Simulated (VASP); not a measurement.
Level of theory: LDA (Ceperley-Alder, Perdew-Zunger), VASP's LDA PAW potentials (set 64) (plane waves; VASP).

Input for VASP

KPOINTS:
```
k-points along high-symmetry lines
7
Line-mode
Reciprocal
  0.000000   0.000000   0.000000 ! GAMMA
  0.500000   0.000000   0.000000 ! X

  0.500000   0.000000   0.000000 ! X
  0.500000   0.500000   0.000000 ! S

  0.500000   0.500000   0.000000 ! S
  0.000000   0.500000   0.000000 ! Y

  0.000000   0.500000   0.000000 ! Y
  0.000000   0.000000   0.000000 ! GAMMA

  0.000000   0.000000   0.000000 ! GAMMA
  0.000000   0.000000   0.500000 ! Z

  0.000000   0.000000   0.500000 ! Z
  0.500000   0.000000   0.500000 ! U

  0.500000   0.000000   0.500000 ! U
  0.500000   0.500000   0.500000 ! R

  0.500000   0.500000   0.500000 ! R
  0.000000   0.500000   0.500000 ! T

  0.000000   0.500000   0.500000 ! T
  0.000000   0.000000   0.500000 ! Z

  0.500000   0.000000   0.000000 ! X
  0.500000   0.000000   0.500000 ! U

  0.000000   0.500000   0.000000 ! Y
  0.000000   0.500000   0.500000 ! T

  0.500000   0.500000   0.000000 ! S
  0.500000   0.500000   0.500000 ! R
```

### POSCAR
```
SbSI
1.0
  8.2917115374   0.0000000000   0.0000000000
  0.0000000000   4.0099483434   0.0000000000
  0.0000000000   0.0000000000   9.9666108578
Sb S I
4 4 4
Cart
  5.2001655238   3.0074612575   3.7360627894
  3.0915460136   1.0024870858   6.2305480684
  7.2374017823   1.0024870858   8.7193682183
  1.0543097551   3.0074612575   1.2472426395
  6.9697471066   3.0074612575   0.4787461426
  1.3219644308   1.0024870858   9.4878647152
  5.4678201995   1.0024870858   5.4620515715
  2.8238913379   3.0074612575   4.5045592863
  0.1105272188   3.0074612575   6.6747589077
  8.1811843186   1.0024870858   3.2918519501
  4.0353285499   1.0024870858   1.6914534788
  4.2563829875   3.0074612575   8.2751573790
```

INCAR:
```
SYSTEM = SbSI
PREC = Accurate
ENCUT = 400
EDIFF = 1E-7
NELM = 100
ALGO = Normal
LREAL = .FALSE.
LASPH = .TRUE.
ISMEAR = 0
SIGMA = 0.05
LMAXMIX = 4
LWAVE = .FALSE.
LCHARG = .FALSE.
LORBIT = 11
ICHARG = 11
```

POTCAR, in this order: Sb S I (LDA.64 set). Program: vasp_std. Read from the step before: CHGCAR.

The resulting files:

**OSZICAR**
```
       N       E                     dE             d eps       ncg     rms          rms(c)
DAV:   1     0.414309482305E+03    0.41431E+03   -0.23557E+04  7224   0.113E+03
DAV:   2    -0.485702367628E+01   -0.41917E+03   -0.41069E+03  9098   0.206E+02
DAV:   3    -0.481908623596E+02   -0.43334E+02   -0.42728E+02  8395   0.755E+01
DAV:   4    -0.496763207887E+02   -0.14855E+01   -0.14768E+01  9784   0.146E+01
DAV:   5    -0.497125382926E+02   -0.36218E-01   -0.36171E-01  9058   0.247E+00
DAV:   6    -0.497138737423E+02   -0.13354E-02   -0.13350E-02 10248   0.435E-01
DAV:   7    -0.497139124780E+02   -0.38736E-04   -0.38732E-04  9350   0.716E-02
DAV:   8    -0.497139143128E+02   -0.18348E-05   -0.18347E-05  9648   0.125E-02
DAV:   9    -0.497139144048E+02   -0.92080E-07   -0.91971E-07  7158   0.271E-03
   1 F= -.49713914E+02 E0= -.49713914E+02  d E =-.526614E-11
```

### OUTCAR
```
 val. band max:        5.1837893346   @ k =   0.3333   0.0000   0.0000

 cond. band min:       6.6518889278   @ k =   0.3333   0.0000   0.5000



 k-point     1 :       0.0000    0.0000    0.0000
  band No.  band energies     occupation
      1      -8.9508      2.00000
      2      -8.6363      2.00000
      3      -7.2345      2.00000
      4      -7.0165      2.00000
      5      -6.9727      2.00000
      6      -6.7565      2.00000
      7      -6.7556      2.00000
      8      -6.7040      2.00000
      9      -3.8694      2.00000
     10      -3.4157      2.00000
     11      -2.3246      2.00000
     12      -1.6215      2.00000
     13       0.7130      2.00000
     14       0.9186      2.00000
     15       1.4442      2.00000
     16       1.7412      2.00000
     17       1.8569      2.00000
     18       1.8910      2.00000
     19       1.9629      2.00000
     20       2.2696      2.00000
     21       3.2629      2.00000
     22       3.3061      2.00000
     23       3.4883      2.00000
     24       3.6125      2.00000
     25       3.6620      2.00000
     26       3.7367      2.00000
     27       3.8848      2.00000
     28       3.9784      2.00000
     29       4.0753      2.00000
     30       4.0912      2.00000
     31       4.1977      2.00000
     32       4.3797      2.00000
     33       4.4423      2.00000
     34       4.6501      2.00000
     35       4.6601      2.00000
     36       4.8270      2.00000
     37       6.9971      0.00000
     38       7.0753      0.00000
     39       7.3561      0.00000
     40       7.5979      0.00000
     41       7.6608      0.00000
     42       8.1672      0.00000
     43       8.2507      0.00000

 k-point     2 :       0.0833    0.0000    0.0000
  band No.  band energies     occupation
      1      -8.9449      2.00000
      2      -8.6401      2.00000
      3      -7.2287      2.00000
      4      -7.0723      2.00000
      5      -6.9353      2.00000
      6      -6.8525      2.00000
...
```

The density is held fixed in this step, so its total energy and stress have no physical meaning. Unless said otherwise, spin-orbit coupling is left out, though it shifts the bands of the heavy elements here.

The structure comes from a computed database's SbSI entry (Pnma), a phase known from measurement. It was relaxed first, which changed the volume by -13 %.
